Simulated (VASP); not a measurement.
Given:

```
CELL_PARAMETERS angstrom
      7.26301     0.00000     0.00000
      0.00000     7.26301     0.00000
      0.00000     0.00000     7.26301
ATOMIC_POSITIONS crystal
  Cu 0.50000 0.00000 0.00000
  Cu 0.75000 0.25000 0.00000
  Cu 0.75000 0.00000 0.25000
  Cu 0.00000 0.00000 0.00000
  Cu 0.25000 0.25000 0.00000
  Cu 0.50000 0.50000 0.00000
  Cu 0.75000 0.75000 0.00000
  Cu 0.25000 0.00000 0.25000
  Cu 0.50420 0.25651 0.24769
  Cu 0.74970 0.49555 0.25557
  Cu 0.50000 0.00000 0.50000
  Cu 0.75132 0.24363 0.50450
  Cu 0.75000 0.00000 0.75000
  Cu 0.00000 0.50000 0.00000
  Cu 0.25000 0.75000 0.00000
  Cu 0.00000 0.25000 0.25000
  Cu 0.25282 0.49361 0.25249
  Cu 0.49888 0.75558 0.25617
  Cu 0.00000 0.00000 0.50000
  Cu 0.25121 0.24766 0.49966
  Cu 0.75503 0.74773 0.50264
  Cu 0.25000 0.00000 0.75000
  Cu 0.50135 0.25609 0.75645
  Cu 0.75471 0.50589 0.75117
  Cu 0.00000 0.75000 0.25000
  Cu 0.00000 0.50000 0.50000
  Cu 0.24980 0.74756 0.49498
  Cu 0.00000 0.25000 0.75000
  Cu 0.24760 0.49454 0.74612
  Cu 0.50228 0.74575 0.74476
  Cu 0.00000 0.75000 0.75000
  Si 0.49921 0.50319 0.50179
```

Computed with PBE GGA, VASP's PBE PAW potentials (set 64) (plane waves; VASP). Run with PREC = Normal, LREAL = Auto, ISYM = 0, EDIFF = 1E-5, 400 eV cut-off, 3×3×3 Γ-centred mesh, first-order Methfessel-Paxton smearing of 0.10 eV, potentials Cu Si.

Task: The ions are relaxed. Predict the relaxed structure.

Result: 
```
CELL_PARAMETERS angstrom
      7.26301     0.00000     0.00000
      0.00000     7.26301     0.00000
      0.00000     0.00000     7.26301
ATOMIC_POSITIONS crystal
  Cu 0.50063 0.99972 0.00021
  Cu 0.75031 0.25023 0.00035
  Cu 0.75039 0.99987 0.25035
  Cu 0.00058 0.99975 0.00040
  Cu 0.25074 0.25032 0.00044
  Cu 0.50066 0.49986 0.00045
  Cu 0.75032 0.74969 0.00045
  Cu 0.25081 0.99985 0.25013
  Cu 0.50041 0.24978 0.25050
  Cu 0.74985 0.50011 0.25102
  Cu 0.50059 0.99967 0.50050
  Cu 0.74998 0.25024 0.50091
  Cu 0.75031 0.99943 0.75076
  Cu 0.00052 0.49955 0.00062
  Cu 0.25083 0.74981 0.00047
  Cu 0.00046 0.24959 0.25045
  Cu 0.25120 0.49947 0.25096
  Cu 0.50043 0.74953 0.25134
  Cu 0.00059 0.99984 0.50037
  Cu 0.25119 0.25030 0.50023
  Cu 0.75059 0.74978 0.50047
  Cu 0.25084 0.99985 0.75047
  Cu 0.50067 0.25064 0.75034
  Cu 0.75063 0.50034 0.74999
  Cu 0.00063 0.74984 0.25043
  Cu 0.00061 0.49957 0.50035
  Cu 0.25054 0.74952 0.50006
  Cu 0.00058 0.24919 0.75058
  Cu 0.25061 0.49999 0.75011
  Cu 0.50023 0.74887 0.74947
  Cu 0.00065 0.74958 0.75032
  Si 0.50073 0.49951 0.50050
```

Task: How much energy does the relaxation gain?

Result: The energy (σ→0) changes by -3.2 meV/atom, in 8 ionic steps. Most of this comes from undoing the displacements that the atoms around the Si were given in the start, so it isn't the relaxation energy of the defect from ideal lattice sites.

The cell is a supercell with a defect, built from Cu (fcc): Si_Cu. The run is not spin-polarised, so no state with unpaired spins was tried.
